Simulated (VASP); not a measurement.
Computed with PBE GGA, VASP's PBE PAW potentials (set 64) (plane waves; VASP 6.6.1).

VASP ran on this input.

### INCAR
```
PREC=Normal
LMAXMIX=6   ! l cut-off of mixed one-centre charges
SYSTEM=HgS(110) slab
IBRION=2
ISIF=2   ! forces and stress, cell fixed
ISMEAR=0
LCHARG=.FALSE.
NELMIN=4
NELM=100
LASPH=.TRUE.   ! aspherical one-centre terms
EDIFFG=-0.03   ! ionic stop
LDIPOL=.TRUE.
LWAVE=.TRUE.
DIPOL=0.5 0.5 0.5
EDIFF=1E-5
ENCUT=400   ! plane-wave cut-off (eV)
NSW=120
LREAL=.FALSE.   ! projection in real space or not
GGA=PE   ! PBE
ALGO=Normal   ! blocked Davidson
IDIPOL=3
SIGMA=0.05
```

### KPOINTS
```
Regular mesh
0
gamma
  4 5 1
```

**POSCAR**
```
HgS(110) slab
1
    6.0015189698    -0.0000000000    -0.0000000000
   -0.0000000000     4.2437150996     0.0000000000
    0.0000000000     0.0000000000    28.1196544518
Hg S
6 6
Direct
  0.9485743690   0.0000000000   0.6688160283
  0.5038831442   0.5000000000   0.6216355556
  0.0073212000   0.0000000000   0.5302056158
  0.5073212000   0.5000000000   0.4697943842
  0.0038831442   0.0000000000   0.3783644444
  0.4485743690   0.5000000000   0.3311839717
  0.2656048509   0.0000000000   0.6096358524
  0.7593944504   0.5000000000   0.6938385046
  0.2652219855   0.0000000000   0.4583979366
  0.7652219855   0.5000000000   0.5416020634
  0.2593944504   0.0000000000   0.3061614954
  0.7656048509   0.5000000000   0.3903641476
```

POTCAR, in this order: Hg S (PBE.64 set). Program: vasp_std.

Output of the run:

**OSZICAR**
```
       N       E                     dE             d eps       ncg     rms          rms(c)
DAV:   1     0.773457106981E+03    0.77346E+03   -0.38370E+04  1152   0.111E+03
DAV:   2     0.500200956532E+02   -0.72344E+03   -0.69883E+03  1392   0.286E+02
DAV:   3    -0.271321057115E+02   -0.77152E+02   -0.76144E+02  1336   0.877E+01
DAV:   4    -0.297809235139E+02   -0.26488E+01   -0.26274E+01  1328   0.166E+01
DAV:   5    -0.298530179084E+02   -0.72094E-01   -0.72070E-01  1376   0.278E+00    0.224E+01
DAV:   6    -0.267540339068E+02    0.30990E+01   -0.73335E+00  1496   0.191E+01    0.176E+01
DAV:   7    -0.269220257486E+02   -0.16799E+00   -0.43095E+00  1240   0.721E+00    0.465E+00
DAV:   8    -0.267971116817E+02    0.12491E+00   -0.74770E-01  1408   0.507E+00    0.186E+00
DAV:   9    -0.268004347827E+02   -0.33231E-02   -0.79318E-02  1304   0.155E+00    0.576E-01
DAV:  10    -0.268009804010E+02   -0.54562E-03   -0.50689E-03  1336   0.270E-01    0.266E-01
DAV:  11    -0.268014808732E+02   -0.50047E-03   -0.79579E-04  1296   0.118E-01    0.132E-01
DAV:  12    -0.268018547915E+02   -0.37392E-03   -0.18071E-04  1304   0.650E-02    0.413E-02
DAV:  13    -0.268020251135E+02   -0.17032E-03   -0.32792E-05  1032   0.191E-02    0.228E-02
DAV:  14    -0.268021725528E+02   -0.14744E-03   -0.25098E-05   920   0.155E-02    0.883E-03
DAV:  15    -0.268022524615E+02   -0.79909E-04   -0.87150E-06   904   0.822E-03    0.588E-03
DAV:  16    -0.268023156688E+02   -0.63207E-04   -0.63204E-06   896   0.586E-03    0.301E-03
DAV:  17    -0.268023703578E+02   -0.54689E-04   -0.56767E-06   880   0.446E-03    0.182E-03
DAV:  18    -0.268024122867E+02   -0.41929E-04   -0.61702E-06   888   0.398E-03    0.149E-03
DAV:  19    -0.268024278871E+02   -0.15600E-04   -0.18508E-06   856   0.267E-03    0.751E-04
DAV:  20    -0.268024331603E+02   -0.52732E-05   -0.87628E-07   808   0.164E-03
   1 F= -.26802433E+02 E0= -.26802433E+02  d E =-.268024E+02
       N       E                     dE             d eps       ncg     rms          rms(c)
DAV:   1    -0.268028466699E+02   -0.41878E-03   -0.98500E-02  1200   0.112E+00    0.111E-01
DAV:   2    -0.268030064242E+02   -0.15975E-03   -0.18914E-03  1312   0.148E-01    0.430E-02
DAV:   3    -0.268030016100E+02    0.48142E-05   -0.37869E-05  1128   0.276E-02    0.297E-02
DAV:   4    -0.268029986715E+02    0.29385E-05   -0.14031E-05   792   0.143E-02
   2 F= -.26802999E+02 E0= -.26802999E+02  d E =-.565511E-03
       N       E                     dE             d eps       ncg     rms          rms(c)
DAV:   1    -0.268024836178E+02    0.51799E-03   -0.88610E-01  1168   0.336E+00    0.333E-01
DAV:   2    -0.268039145169E+02   -0.14309E-02   -0.17001E-02  1320   0.442E-01    0.127E-01
DAV:   3    -0.268038714560E+02    0.43061E-04   -0.34956E-04  1352   0.838E-02    0.877E-02
DAV:   4    -0.268038466668E+02    0.24789E-04   -0.12384E-04  1208   0.397E-02    0.369E-02
DAV:   5    -0.268038493998E+02   -0.27330E-05   -0.25843E-05   944   0.182E-02
   3 F= -.26803849E+02 E0= -.26803849E+02  d E =-.141624E-02
```

### OUTCAR
```
------------------------ aborting loop because EDIFF is reached ----------------------------------------
  FORCE on cell =-STRESS in cart. coord.  units (eV):
  Direction    XX          YY          ZZ          XY          YZ          ZX
  --------------------------------------------------------------------------------------
  Total        0.0556785     -1.1764387      0.1501025      0.0000000      0.0000000      0.0000000
  in kB        0.1245605     -2.6318583      0.3358003      0.0000000      0.0000000      0.0000000
  external PRESSURE =      -0.7238325 kB  Pullay stress =       0.0000000 kB
  volume of cell :      716.17
      direct lattice vectors                 reciprocal lattice vectors
     6.001518970  0.000000000  0.000000000     0.166624484  0.000000000  0.000000000
     0.000000000  4.243715100  0.000000000     0.000000000  0.235642586  0.000000000
     0.000000000  0.000000000 28.119654452     0.000000000  0.000000000  0.035562315
 POSITION                                       TOTAL-FORCE (eV/Angst)
 -----------------------------------------------------------------------------------
      5.69909      0.00000     18.80759         0.011526      0.000000      0.002695
      3.02374      2.12186     17.48547         0.011105      0.000000      0.023664
      0.04582      0.00000     14.90837        -0.025520      0.000000     -0.001626
      3.04658      2.12186     13.21129        -0.025520      0.000000      0.001626
      0.02298      0.00000     10.63419         0.011105      0.000000     -0.023664
      2.69833      2.12186      9.31207         0.011526      0.000000     -0.002695
      1.59189      0.00000     17.13359        -0.000488      0.000000     -0.004232
      4.55669      2.12186     19.51781         0.005847      0.000000      0.006652
      1.58695      0.00000     12.89305        -0.002469      0.000000     -0.022517
      4.58771      2.12186     15.22660        -0.002469      0.000000      0.022517
      1.55593      0.00000      8.60185         0.005847      0.000000     -0.006652
      4.59265      2.12186     10.98607        -0.000488      0.000000      0.004232
 -----------------------------------------------------------------------------------
    total drift:                               -0.002544      0.000000      0.000007
  FREE ENERGIE OF THE ION-ELECTRON SYSTEM (eV)
  ---------------------------------------------------
  free  energy   TOTEN  =       -26.8038493998 eV

  energy  without entropy=      -26.8038493997  energy(sigma->0) =      -26.80384940

 reached required accuracy - stopping structural energy minimisation
```
(Selected blocks of OUTCAR.)

CONTCAR:
```
HgS(110) slab
   1.00000000000000
     6.0015189698000002    0.0000000000000000    0.0000000000000000
     0.0000000000000000    4.2437150996000002    0.0000000000000000
     0.0000000000000000    0.0000000000000000   28.1196544517999989
  Hg              S
     6     6
Direct
     0.9496071778570822    0.0000000000000000    0.6688413700480401
     0.5038284888718642    0.5000000000000000    0.6218236839559403
     0.0076353649661891    0.0000000000000000    0.5301760902871266
     0.5076353649661892    0.5000000000000000    0.4698239097128734
     0.0038284888718642    0.0000000000000000    0.3781763160440597
     0.4496071778570822    0.5000000000000000    0.3311586299519599
     0.2652484411759354    0.0000000000000000    0.6093100208627261
     0.7592554709103531    0.5000000000000000    0.6940983528284596
     0.2644250562185760    0.0000000000000000    0.4585067043137652
     0.7644250562185760    0.5000000000000000    0.5414932956862347
     0.2592554709103532    0.0000000000000000    0.3059016471715406
     0.7652484411759355    0.5000000000000000    0.3906899791372738
```

OUTCAR:
```
 val. band max:       -2.4198949966   @ k =   0.0000   0.0000   0.0000

 cond. band min:      -1.9829528060   @ k =   0.0000   0.0000   0.0000


 Fermi energy:        -2.1985445295

 k-point     1 :       0.0000    0.0000    0.0000
  band No.  band energies     occupation
      1     -15.1069      2.00000
      2     -14.9972      2.00000
      3     -14.7643      2.00000
      4     -14.5620      2.00000
      5     -14.5218      2.00000
      6     -14.4890      2.00000
      7      -9.3295      2.00000
      8      -9.3280      2.00000
      9      -9.1325      2.00000
     10      -9.1239      2.00000
     11      -9.0499      2.00000
     12      -8.9887      2.00000
     13      -8.9220      2.00000
     14      -8.8942      2.00000
     15      -8.8866      2.00000
     16      -8.8117      2.00000
     17      -8.8028      2.00000
     18      -8.7543      2.00000
     19      -8.7318      2.00000
     20      -8.7049      2.00000
     21      -8.5834      2.00000
     22      -8.5034      2.00000
     23      -8.5024      2.00000
     24      -8.4450      2.00000
     25      -8.4191      2.00000
     26      -8.4154      2.00000
     27      -8.3957      2.00000
     28      -8.3305      2.00000
     29      -8.3101      2.00000
     30      -8.2915      2.00000
     31      -8.2872      2.00000
     32      -8.2478      2.00000
     33      -8.2189      2.00000
     34      -8.2134      2.00000
     35      -7.9038      2.00000
     36      -7.8777      2.00000
     37      -6.8708      2.00000
     38      -6.7244      2.00000
     39      -6.1247      2.00000
     40      -5.9074      2.00000
     41      -5.3174      2.00000
     42      -4.6576      2.00000
     43      -4.4933      2.00000
     44      -4.4800      2.00000
     45      -4.3721      2.00000
     46      -4.1204      2.00000
     47      -3.8069      2.00000
     48      -3.6764      2.00000
     49      -3.4265      2.00000
     50      -2.8152      2.00000
     51      -2.7879      2.00000
...
```

Unless said otherwise, spin-orbit coupling is left out, though it shifts the bands of the heavy elements here.

The cell is a thin slab with vacuum, built from HgS (zinc blende, metacinnabar; cinnabar is the stable form): (110) face.
